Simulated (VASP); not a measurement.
# HfTe2 in VASP: density of states with PBE+D3(BJ)

Aim: the density of states of HfTe2 with PBE+D3(BJ).

Everything below comes from runs of VASP 6.6.1. Logs are shortened: lines on timing, memory, paths and dates and some standing lists are left out, and cuts for length are marked.

### 1 The slab as given

The cell holds a slab with vacuum, 3 atoms: a = 3.865 Å, b = 3.865 Å, c = 32.000 Å, α = 90.00°, β = 90.00°, γ = 120.00°.

The cell was built by a generator and needn't be a form met in nature.

### 2 Density of states, PBE+D3(BJ)

The input, POSCAR:

```
HfTe2
1.0
    3.8653399216      0.0000000000      0.0000000000
   -1.9326699608      3.3474825664      0.0000000000
    0.0000000000      0.0000000000     32.0000000000
Hf Te
1 2
Direct
    0.0000000000      0.0000000000      0.5000000000
    0.3333333333      0.6666666667      0.5579548331
    0.3333333333      0.6666666667      0.4420451669
```

The input, INCAR.step1:

```
SYSTEM = HfTe2
PREC = Accurate ; ENCUT = 520
EDIFF = 1E-6 ; ISMEAR = 0
SIGMA = 0.01 ; LREAL = .False.
LASPH = .True. ; NELM = 100
ALGO = Fast ; ISIF = 2
LWAVE = .False. ; LCHARG = .True.
LMAXMIX = 4 ; LDIPOL = .True.
IDIPOL = 3 ; DIPOL = 0.5 0.5 0.500
GGA = PE ; IVDW = 12
NBANDS = 18
```

The input, KPOINTS.step1:

```
regular mesh
0
Gamma
  12 12 1
  0 0 0
```

The input, INCAR.step2:

```
SYSTEM = HfTe2
PREC = Accurate ; ENCUT = 520
EDIFF = 1E-6 ; ISMEAR = -5
SIGMA = 0.01 ; LREAL = .False.
LASPH = .True. ; NELM = 100
ALGO = Fast ; ISIF = 2
LWAVE = .False. ; LCHARG = .False.
LMAXMIX = 4 ; LDIPOL = .True.
IDIPOL = 3 ; DIPOL = 0.5 0.5 0.500
GGA = PE ; IVDW = 12
LORBIT = 11 ; NEDOS = 1001
ICHARG = 11
```

The input, KPOINTS.step2:

```
regular mesh
0
Gamma
  18 18 1
  0 0 0
```

Potentials or basis: VASP PAW PBE potentials, release 64 (Hf_pv, Te).

Command:

```bash
> cat potpaw_PBE.64/Hf_pv/POTCAR potpaw_PBE.64/Te/POTCAR > POTCAR
> cp INCAR.step1 INCAR
> cp KPOINTS.step1 KPOINTS
> mpirun -np 1 vasp_std > vasp.out
> cp INCAR.step2 INCAR
> cp KPOINTS.step2 KPOINTS
> mpirun -np 1 vasp_std > vasp.out
```

OUTCAR:

```text
SYSTEM = HfTe2
   PREC = Accurate
   ENCUT = 520
   EDIFF = 1E-6
   ISMEAR = -5
   LREAL = .False.
   LASPH = .True.
   NELM = 100
   ISIF = 2
   GGA = PE
   IVDW = 12
   LORBIT = 11
   ICHARG = 11
 IVDW          = 12

 ion  position               nearest neighbor table
   1  0.000  0.000  0.500-   2 2.90   3 2.90   2 2.90   3 2.90   2 2.90   3 2.90
   2  0.333  0.667  0.558-   1 2.90   1 2.90   1 2.90
   3  0.333  0.667  0.442-   1 2.90   1 2.90   1 2.90

  LATTYP: Found a hexagonal cell.
 ALAT       =     3.8653399216
 C/A-ratio  =     8.2787026883

  Lattice vectors:

 A1 = (   3.8653399216,   0.0000000000,   0.0000000000)
 A2 = (  -1.9326699608,   3.3474825664,   0.0000000000)
 A3 = (   0.0000000000,   0.0000000000,  32.0000000000)

Analysis of symmetry for initial positions (statically):
=====================================================================
 Subroutine PRICEL returns:
 Original cell was already a primitive cell.

 Routine SETGRP: Setting up the symmetry group for a
 hexagonal supercell.

 Subroutine GETGRP returns: Found 12 space group operations
 (whereof 12 operations were pure point group operations)
 out of a pool of 24 trial point group operations.

The static configuration has the point symmetry D_3h.

Analysis of symmetry for dynamics (positions and initial velocities):
=====================================================================
 Subroutine PRICEL returns:
 Original cell was already a primitive cell.

 Routine SETGRP: Setting up the symmetry group for a
 hexagonal supercell.

 Subroutine GETGRP returns: Found 12 space group operations
 (whereof 12 operations were pure point group operations)
 out of a pool of 24 trial point group operations.

The dynamic configuration has the point symmetry D_3h.

 Subroutine INISYM returns: Found 12 space group operations
 (whereof 12 operations are pure point group operations),
 and found     1 'primitive' translations

----------------------------------------------------------------------------------------

                                     Primitive cell

  volume of cell :     414.0531

  direct lattice vectors                    reciprocal lattice vectors
     3.865339922  0.000000000  0.000000000     0.258709459  0.149365976  0.000000000
    -1.932669961  3.347482566  0.000000000     0.000000000  0.298731952  0.000000000
     0.000000000  0.000000000 32.000000000     0.000000000  0.000000000  0.031250000

  length of vectors
[... 112 lines left out ...]
   LHFCALC =     F    Hartree Fock is set to
   AEXX    =    0.0000 exact exchange contribution
   IVDW    =    12    specifies the selected vdW correction
   LEPSILON=     F    determine dielectric tensor
   LRPA    =     F    only Hartree local field effects (RPA)
 non-spin polarized calculation
 RMM-DIIS sequential band-by-band and
 Fermi weights with tetrahedron method with Bloechl corrections
  energy-cutoff  :      520.00
  volume of cell :      414.05
 maximum number of plane-waves:     11229
 NGX is ok and might be reduce to    30

 number of electron      22.0000000 magnetization

 dipolmoment           0.000000      0.000000     -0.000000 electrons x Angstroem

 Free energy of the ion-electron system (eV)
  ---------------------------------------------------
  ext. energy  EPLUGINS =         0.00000000
  ---------------------------------------------------
  free energy    TOTEN  =       -18.27401333 eV

  energy without entropy =      -18.27401333  energy(sigma->0) =      -18.27401333

 E-fermi :  -3.0949     XC(G=0):  -2.4451

 val. band max:       -3.1072471311   @ k =   0.0000   0.0000   0.0000
 cond. band min:      -2.8583533417   @ k =   0.4444  -0.0000   0.0000
 fundamental gap:      0.2488937894
 Fermi energy:        -3.0948536941

 k-point     1 :       0.0000    0.0000    0.0000
  band No.  band energies     occupation
      1     -34.0943      2.00000
      2     -34.0943      2.00000
      3     -34.0107      2.00000
      4     -14.6542      2.00000
      5     -13.6357      2.00000
      6      -7.3364      2.00000
      7      -4.0212      2.00000
      8      -4.0153      2.00000
      9      -4.0153      2.00000
     10      -3.1073      2.00000
     11      -3.1072      2.00000
     12      -1.7507      0.00000
     13       0.2573      0.00000
     14       0.2740      0.00000
[... 401 lines left out ...]
      2     -34.1201      2.00000
      3     -33.9921      2.00000
      4     -13.3010      2.00000
      5     -12.9068      2.00000
      6      -7.3816      2.00000
      7      -6.3204      2.00000
      8      -5.7000      2.00000
      9      -4.7203      2.00000
     10      -4.2816      2.00000
     11      -3.8216      2.00000
     12      -2.4764      0.00000
     13       0.0617      0.00000
     14       0.2595      0.00000
     15       0.9828      0.00000

 [... further k-points ...]

------------------------ aborting loop because EDIFF is reached ----------------------------------------

 vacuum level on the upper side and lower side of the slab       (xc-potential included)        -0.006        -0.006

 Edisp (eV)   -0.91392

 E8    (eV) :    -0.4645

  FORCE on cell =-STRESS in cart. coord.  units (eV):
  Direction    XX          YY          ZZ          XY          YZ          ZX
  --------------------------------------------------------------------------------------
  -------------------------------------------------------------------------------------
  Total      -0.13374    -0.13374    -0.06796     0.00000     0.00000     0.00000
  in kB      -0.51750    -0.51750    -0.26298     0.00000     0.00000     0.00000
  external pressure =       -0.43 kB  Pullay stress =        0.00 kB

 VOLUME and BASIS-vectors are now :
 -----------------------------------------------------------------------------
  energy-cutoff  :      520.00
  volume of cell :      414.05
      direct lattice vectors                 reciprocal lattice vectors
     3.865339922  0.000000000  0.000000000     0.258709459  0.149365976  0.000000000
    -1.932669961  3.347482566  0.000000000     0.000000000  0.298731952  0.000000000
     0.000000000  0.000000000 32.000000000     0.000000000  0.000000000  0.031250000

 POSITION                                       TOTAL-FORCE (eV/Angst)
 -----------------------------------------------------------------------------------
      0.00000      0.00000     16.00000         0.000000      0.000000     -0.000000
     -0.00000      2.23166     17.85455        -0.000000      0.000000     -0.016150
     -0.00000      2.23166     14.14545        -0.000000     -0.000000      0.016150
 -----------------------------------------------------------------------------------
    total drift:                                0.000055     -0.000032     -0.000000

  FREE ENERGIE OF THE ION-ELECTRON SYSTEM (eV)
  ---------------------------------------------------
  free  energy   TOTEN  =       -19.1879299293 eV

  energy  without entropy=      -19.1879299293  energy(sigma->0) =      -19.18792993

 vacuum level on the upper side and lower side of the slab         2.251         2.251

 total charge

# of ion       s       p       d       tot
------------------------------------------
    1        0.295   6.381   1.485   8.161
    2        1.373   2.043   0.032   3.449
    3        1.373   2.043   0.032   3.449
--------------------------------------------------
tot          3.042  10.468   1.550  15.060
```

OSZICAR.step1:

```text
N       E                     dE             d eps       ncg     rms          rms(c)
DAV:   1     0.916298656414E+02    0.91630E+02   -0.86446E+03   860   0.836E+02
DAV:   2    -0.950620895953E+01   -0.10114E+03   -0.98389E+02   944   0.141E+02
DAV:   3    -0.190094966729E+02   -0.95033E+01   -0.94602E+01  1012   0.418E+01
DAV:   4    -0.192481611190E+02   -0.23866E+00   -0.23823E+00  1088   0.735E+00
[... 17 lines left out ...]
RMM:  22    -0.182731291849E+02   -0.20933E-04   -0.13505E-06   689   0.487E-03    0.238E-02
RMM:  23    -0.182731336210E+02   -0.44361E-05   -0.70058E-07   608   0.390E-03    0.904E-03
RMM:  24    -0.182731375269E+02   -0.39059E-05   -0.14238E-07   497   0.213E-03    0.594E-03
RMM:  25    -0.182731415108E+02   -0.39839E-05   -0.15358E-07   552   0.179E-03    0.878E-04
RMM:  26    -0.182731422285E+02   -0.71770E-06   -0.18688E-08   323   0.113E-03
   1 F= -.19187059E+02 E0= -.19187059E+02  d E =-.762245E-48
```

Run time: 7.8 min. Hardware: 1 thread of Intel Xeon Platinum 8259CL at 2.50GHz (Skylake/Cascade Lake), shared host; peak memory 0.63 GiB.

What came out:

| Property | Result |
| --- | --- |
| Valence electrons inside the program's atomic spheres | Hf 8.16; Te 3.45 |
| Dispersion energy per atom | -0.305 eV |

States per cell in windows of 1 eV (zero at the valence-band top; states under -8 eV left out):
| from (eV) | total | Hf1_d | Te2_p | Te3_p | Hf1_p | Hf1_s | Te2_s |
| --- | --- | --- | --- | --- | --- | --- | --- |
| -8.0 | 0.00 | 0.00 | 0.00 | 0.00 | 0.00 | 0.00 | 0.00 |
| -7.0 | 0.00 | 0.00 | 0.00 | 0.00 | 0.00 | 0.00 | 0.00 |
| -6.0 | 0.00 | 0.00 | 0.00 | 0.00 | 0.00 | 0.00 | 0.00 |
| -5.0 | 0.70 | 0.03 | 0.09 | 0.09 | 0.01 | 0.07 | 0.01 |
| -4.0 | 2.32 | 0.17 | 0.33 | 0.33 | 0.06 | 0.13 | 0.03 |
| -3.0 | 2.68 | 0.27 | 0.43 | 0.43 | 0.13 | 0.03 | 0.03 |
| -2.0 | 2.67 | 0.45 | 0.46 | 0.46 | 0.08 | 0.01 | 0.01 |
| -1.0 | 3.91 | 0.55 | 0.77 | 0.77 | 0.16 | 0.00 | 0.01 |
| 0.0 | 1.60 | 0.70 | 0.07 | 0.07 | 0.04 | 0.01 | 0.00 |
| 1.0 | 0.44 | 0.22 | 0.02 | 0.02 | 0.00 | 0.00 | 0.00 |
| 2.0 | 1.31 | 0.66 | 0.05 | 0.05 | 0.01 | 0.02 | 0.00 |
| 3.0 | 4.87 | 2.57 | 0.19 | 0.19 | 0.05 | 0.09 | 0.04 |
| 4.0 | 0.11 | 0.04 | 0.00 | 0.00 | 0.00 | 0.00 | 0.00 |

The run has no spin-orbit coupling, so splittings on Hf, Te are missing.
